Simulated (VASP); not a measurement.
# Li2Pt (P6/mmm) in VASP: relaxation of cell and atoms with PBEsol

Aim: the relaxation of cell and atoms of Li2Pt with PBEsol.

Everything below comes from runs of VASP 6.6.1. Logs are shortened: lines on timing, memory, paths and dates and some standing lists are left out, and cuts for length are marked.

## 1. The cell of the first run

It takes space group P6/mmm (No. 191, hexagonal). Conventional cell: a = 3.490 Å, b = 3.490 Å, c = 3.839 Å, α = 90.00°, β = 90.00°, γ = 120.00°. Within 3.9 Å of Pt (site symmetry 6/mmm) lie 12 Li at 2.78 Å and 8 Pt at 3.49 to 3.84 Å. Within 2.8 Å of Li (site symmetry -6m2) lie 3 Li at 2.01 Å and 6 Pt at 2.78 Å.

## 2. Relaxation of cell and atoms, PBEsol

File INCAR:

```
PREC = Accurate ; ENCUT = 880
EDIFF = 1E-7 ; ISMEAR = -1
SIGMA = 0.1 ; LREAL = False
LASPH = True ; NELM = 120
ALGO = Normal ; ISIF = 3
LWAVE = False ; LCHARG = False
GGA = PS ; IBRION = 2
NSW = 80 ; EDIFFG = -0.03
GGA_COMPAT = False ; NELMIN = 4
```

File KPOINTS:

```
regular mesh
0
Gamma
  8 8 7
```

File POSCAR:

```
Li2Pt
1.0
    3.4900000000      0.0000000000      0.0000000000
   -1.7450000000      3.0224286592      0.0000000000
    0.0000000000      0.0000000000      3.8390000000
Pt Li
1 2
Direct
    0.0000000000      0.0000000000      0.0000000000
    0.3333333333      0.6666666667      0.5000000000
    0.6666666667      0.3333333333      0.5000000000
```

Potentials or basis: VASP PAW PBE potentials, release 64 (Pt_sv_GW, Li_sv).

On the command line:

```
$ cat potpaw_PBE.64/Pt_sv_GW/POTCAR potpaw_PBE.64/Li_sv/POTCAR > POTCAR
$ mpirun -np 1 vasp_std > vasp.out
```

OUTCAR:

```text
PREC = Accurate
   ENCUT = 880
   EDIFF = 1E-7
   ISMEAR = -1
   LREAL = False
   LASPH = True
   NELM = 120
   ISIF = 3
   GGA = PS
   IBRION = 2
   NSW = 80
   EDIFFG = -0.03
   NELMIN = 4

 ion  position               nearest neighbor table
   1  0.000  0.000  0.000-   2 2.78   3 2.78   2 2.78   3 2.78   2 2.78   2 2.78   3 2.78   3 2.78
                             3 2.78   3 2.78   2 2.78   2 2.78
   2  0.333  0.667  0.500-   3 2.01   3 2.01   3 2.01   1 2.78   1 2.78   1 2.78   1 2.78   1 2.78
                             1 2.78
   3  0.667  0.333  0.500-   2 2.01   2 2.01   2 2.01   1 2.78   1 2.78   1 2.78   1 2.78   1 2.78
                             1 2.78

  LATTYP: Found a hexagonal cell.
 ALAT       =     3.4900000000
 C/A-ratio  =     1.1000000000

  Lattice vectors:

 A1 = (   3.4900000000,   0.0000000000,   0.0000000000)
 A2 = (  -1.7450000000,   3.0224286592,   0.0000000000)
 A3 = (   0.0000000000,   0.0000000000,   3.8390000000)

Analysis of symmetry for initial positions (statically):
=====================================================================
 Subroutine PRICEL returns:
 Original cell was already a primitive cell.

 Routine SETGRP: Setting up the symmetry group for a
 hexagonal supercell.

 Subroutine GETGRP returns: Found 24 space group operations
 (whereof 24 operations were pure point group operations)
 out of a pool of 24 trial point group operations.

The static configuration has the point symmetry D_6h.

Analysis of symmetry for dynamics (positions and initial velocities):
=====================================================================
 Subroutine PRICEL returns:
 Original cell was already a primitive cell.

 Routine SETGRP: Setting up the symmetry group for a
 hexagonal supercell.

 Subroutine GETGRP returns: Found 24 space group operations
 (whereof 24 operations were pure point group operations)
 out of a pool of 24 trial point group operations.

The dynamic configuration has the point symmetry D_6h.

 Subroutine INISYM returns: Found 24 space group operations
 (whereof 24 operations are pure point group operations),
 and found     1 'primitive' translations

----------------------------------------------------------------------------------------

                                     Primitive cell

  volume of cell :      40.4948

  direct lattice vectors                    reciprocal lattice vectors
     3.490000000  0.000000000  0.000000000     0.286532951  0.165429877  0.000000000
    -1.745000000  3.022428659  0.000000000     0.000000000  0.330859753  0.000000000
     0.000000000  0.000000000  3.839000000     0.000000000  0.000000000  0.260484501

  length of vectors
     3.490000000  3.490000000  3.839000000     0.330859753  0.330859753  0.260484501

  position of ions in fractional coordinates (direct lattice)
     0.000000000  0.000000000  0.000000000
     0.333333333  0.666666667  0.500000000
     0.666666667  0.333333333  0.500000000

  ion indices of the primitive-cell ions
   primitive index   ion index
                 1           1
                 2           2
                 3           3

----------------------------------------------------------------------------------------

 KPOINTS: regular mesh

Automatic generation of k-mesh.
 Grid dimensions read from file:
 generate k-points for:    8    8    7

 Generating k-lattice:

  Cartesian coordinates                     Fractional coordinates (reciprocal lattice)
     0.035816619  0.020678735  0.000000000     0.125000000  0.000000000  0.000000000
     0.000000000  0.041357469  0.000000000     0.000000000  0.125000000  0.000000000
     0.000000000  0.000000000  0.037212072     0.000000000  0.000000000  0.142857143

  Length of vectors
     0.041357469  0.041357469  0.037212072

  Shift w.r.t. Gamma in fractional coordinates (k-lattice)
     0.000000000  0.000000000  0.000000000

 Subroutine IBZKPT returns following result:
 ===========================================

 Found     40 irreducible k-points:

 Following reciprocal coordinates:
            Coordinates               Weight
  0.000000  0.000000  0.000000      1.000000
  0.125000  0.000000  0.000000      6.000000
  0.250000  0.000000  0.000000      6.000000
  0.375000  0.000000  0.000000      6.000000
  0.500000  0.000000  0.000000      3.000000
  0.125000  0.125000  0.000000      6.000000
[... 16 lines left out ...]
  0.250000  0.000000  0.285714     12.000000
  0.375000  0.000000  0.285714     12.000000
 [... further k-points ...]
   k-points           NKPTS =     40   k-points in BZ     NKDIM =     40   number of bands    NBANDS=     16
   number of dos      NEDOS =    301   number of ions     NIONS =      3
   total plane-waves  NPLWV =  51840
   dimension x,y,z NGX =    36 NGY =   36 NGZ =   40
   dimension x,y,z NGXF=    72 NGYF=   72 NGZF=   80
   ions per type =               1   2
   NGX,Y,Z   is equivalent  to a cutoff of  17.15, 17.15, 17.32 a.u.
   NGXF,Y,Z  is equivalent  to a cutoff of  34.30, 34.30, 34.64 a.u.
 SYSTEM =  unknown system
   PREC   = accura    normal or accurate (medium, high low for compatibility)
   ISTART =      0    job   : 0-new  1-cont  2-samecut
   ICHARG =      2    charge: 1-file 2-atom 10-const
   ISPIN  =      1    spin polarized calculation?
   LNONCOLLINEAR =      F non collinear calculations
   LSORBIT =      F    spin-orbit coupling
   LASPH  =      T    aspherical Exc in radial PAW
   ENCUT  =  880.0 eV  64.68 Ry    8.04 a.u.   8.44  8.44  9.29*2*pi/ulx,y,z
   NELM   =    120;   NELMIN=  4; NELMDL= -5     # of ELM steps
   EDIFF  = 0.1E-06   stopping-criterion for ELM
   LREAL  =      F    real-space projection
   EDIFFG = -.3E-01   stopping-criterion for IOM
   NSW    =     80    number of steps for IOM
   IBRION =      2    ionic relax: 0-MD 1-quasi-New 2-CG
   NFREE  =      1    steps in history (QN), initial steepest desc. (CG)
   ISIF   =      3    stress and relaxation
   ISYM   =      2    0-nonsym 1-usesym 2-fastsym
   POTIM  = 0.5000    time-step for ionic-motion
   TEBEG  =    0.0;   TEEND  =   0.0 temperature during run
   PSTRESS=    0.0 pullay stress
   NELECT =      24.0000    total number of electrons
   NUPDOWN=      -1.0000    fix difference up-down
   EMIN   =  10.00;   EMAX   =-10.00  energy-range for DOS
   EFERMI =   0.00;   METHOD = LEGACY
   ISMEAR =    -1;   SIGMA  =   0.10  broadening in eV -4-tet -1-fermi 0-gaus
   EFERMI_NEDOS =   21; number of points for ismear=-14 and -15
   IALGO  =     38    algorithm
   IMIX   =      4    mixing-type and parameters
     AMIX     =   0.40;   BMIX     =  1.00
     AMIX_MAG =   1.60;   BMIX_MAG =  1.00
  volume/ion in A,a.u.               =      13.50        91.09
  Fermi-wavevector in a.u.,A,eV,Ry     =   1.375135  2.598629 25.728571  1.890997
  Thomas-Fermi vector in A             =   2.500498
   LORBIT       =      0    0 simple, 1 ext, 2 COOP (PROOUT), +10 PAW based schemes
   GGA     = PS    functional components
   LHFCALC =     F    Hartree Fock is set to
   AEXX    =    0.0000 exact exchange contribution
   IVDW    =     0    specifies the selected vdW correction
   LEPSILON=     F    determine dielectric tensor
   LRPA    =     F    only Hartree local field effects (RPA)
 conjugate gradient relaxation of ions
 non-spin polarized calculation
  energy-cutoff  :      880.00
  volume of cell :       40.49
 maximum number of plane-waves:      2449
 NGX is ok and might be reduce to    36
   NGX = 17   NGY = 17   NGZ = 19

--------------------------------------- Ionic step        1  -------------------------------------------

 number of electron      23.9999996 magnetization

 Free energy of the ion-electron system (eV)
  ---------------------------------------------------
  ext. energy  EPLUGINS =         0.00000000
  ---------------------------------------------------
  free energy    TOTEN  =       -10.66360113 eV

  energy without entropy =      -10.60607968  energy(sigma->0) =      -10.63484041

------------------------ aborting loop because EDIFF is reached ----------------------------------------

  FORCE on cell =-STRESS in cart. coord.  units (eV):
  Direction    XX          YY          ZZ          XY          YZ          ZX
  --------------------------------------------------------------------------------------
  -------------------------------------------------------------------------------------
  Total        0.3006778      0.3006778     -4.9500173      0.0000000     -0.0000000      0.0000000
  in kB       11.8963136     11.8963136   -195.8473500      0.0000000     -0.0000000      0.0000000
  external PRESSURE =     -57.3515743 kB  Pullay stress =       0.0000000 kB
[... 92 lines left out ...]
  FREE ENERGIE OF THE ION-ELECTRON SYSTEM (eV)
  ---------------------------------------------------
  free  energy   TOTEN  =       -11.2129476018 eV

  energy  without entropy=      -11.1683767270  energy(sigma->0) =      -11.19066216

[... ionic steps 4 to 11 ...]

--------------------------------------- Ionic step       12  -------------------------------------------

 number of electron      23.9999997 magnetization

------------------------ aborting loop because EDIFF is reached ----------------------------------------
[... 69 lines left out ...]
--------------------------------------- Ionic step       14  -------------------------------------------

 number of electron      24.0000003 magnetization

 Free energy of the ion-electron system (eV)
  ---------------------------------------------------
  ext. energy  EPLUGINS =         0.00000000
  ---------------------------------------------------
  free energy    TOTEN  =       -12.27569504 eV

  energy without entropy =      -12.22958023  energy(sigma->0) =      -12.25263763

 E-fermi :   5.0915     XC(G=0): -10.6087

 val. band max:        5.0743697801   @ k =   0.1250   0.1250   0.4286
 cond. band min:       5.1071746404   @ k =   0.2500   0.0000   0.4286
 fundamental gap:      0.0328048603
 Fermi energy:         5.0914594122

 k-point     1 :       0.0000    0.0000    0.0000
  band No.  band energies     occupation
      1     -92.9690      2.00000
      2     -46.9993      2.00000
      3     -46.9993      2.00000
      4     -46.9747      2.00000
      5     -39.9656      2.00000
      6     -39.8510      2.00000
[... 433 lines left out ...]
      3     -46.9745      2.00000
      4     -46.9733      2.00000
      5     -39.9140      2.00000
      6     -39.8604      2.00000
[... 8 lines left out ...]
     15      12.2753      0.00000
     16      13.2905      0.00000

 [... further k-points ...]

------------------------ aborting loop because EDIFF is reached ----------------------------------------

  FORCE on cell =-STRESS in cart. coord.  units (eV):
  Direction    XX          YY          ZZ          XY          YZ          ZX
  --------------------------------------------------------------------------------------
  -------------------------------------------------------------------------------------
  Total       -0.0348846     -0.0348846      0.0021689      0.0000000     -0.0000000      0.0000000
  in kB       -1.4042234     -1.4042234      0.0873048      0.0000000     -0.0000000      0.0000000
  external PRESSURE =      -0.9070473 kB  Pullay stress =       0.0000000 kB
[... 18 lines left out ...]
  FREE ENERGIE OF THE ION-ELECTRON SYSTEM (eV)
  ---------------------------------------------------
  free  energy   TOTEN  =       -12.2756950381 eV

  energy  without entropy=      -12.2295802289  energy(sigma->0) =      -12.25263763

 reached required accuracy - stopping structural energy minimisation
```

It took 6.1 min on 1 thread of Intel Xeon 6975P-C (Granite Rapids), shared host; peak memory 0.28 GiB.

Results:

```yaml
Free_energy: -12.2757 eV
Relaxed_volume: 13.27 Å³/atom
Relaxed_cell: a = 4.181 Å, b = 4.181 Å, c = 2.630 Å, α = 90.00°, β = 90.00°, γ = 120.00°
Space_group_after_relaxing_to_0.1_Å: P6/mmm (No. 191)
Energy_gained_by_relaxing: 537.4 meV/atom
Ionic_steps: 14
Pressure_after_relaxing: -0.1 GPa
Band_gap_on_the_k_mesh: zero (bands 12 and 13 overlap by 1.07 eV)
```

Stress tensor (GPa, compression positive):
```
-0.14  0.00  0.00
 0.00 -0.14  0.00
 0.00  0.00  0.01
```

The path:
```
step  energy change (eV)  largest force (eV/Å)  pressure (GPa)  volume (Å³)
   1              0.0000                0.0000           -5.74        40.49
   2             -0.3840                0.0000           -1.37        37.63
   3             -0.5493                0.0000           39.14        28.68
   4             -0.7994                0.0000            7.65        33.83
   5             -0.8440                0.0000           20.91        30.95
   6             -0.8688                0.0000           15.08        32.00
   7             -1.0709                0.0000           15.00        32.41
   8             -1.2249                0.0000           21.78        33.01
   9             -1.4796                0.0000            9.52        36.88
  10             -1.5074                0.0000            3.75        39.75
  11             -1.5107                0.0000            4.99        39.04
  12             -1.5877                0.0000            2.12        39.44
  13             -1.6103                0.0000            0.46        39.70
  14             -1.6121                0.0000           -0.09        39.80
```

Final structure:
```yaml
crystal:
  lattice:
    - [4.18056, 0.00000, 0.00000]
    - [-2.09028, 3.62047, 0.00000]
    - [0.00000, 0.00000, 2.62972]
  atoms:
    - { symbol: Pt, position: [0.00000, 0.00000, 0.00000] }
    - { symbol: Li, position: [0.33333, 0.66667, 0.50000] }
    - { symbol: Li, position: [0.66667, 0.33333, 0.50000] }
```

Caveat: a cell axis changed by over 15 % at a fixed basis, so the end point is rough; the PAW data sets were made with another functional, which shifts forces and pressure a little; spin-orbit coupling is left out, which moves the levels of the heavy elements.

The gap in the log of VASP goes by the Fermi energy; the results here count the filled bands.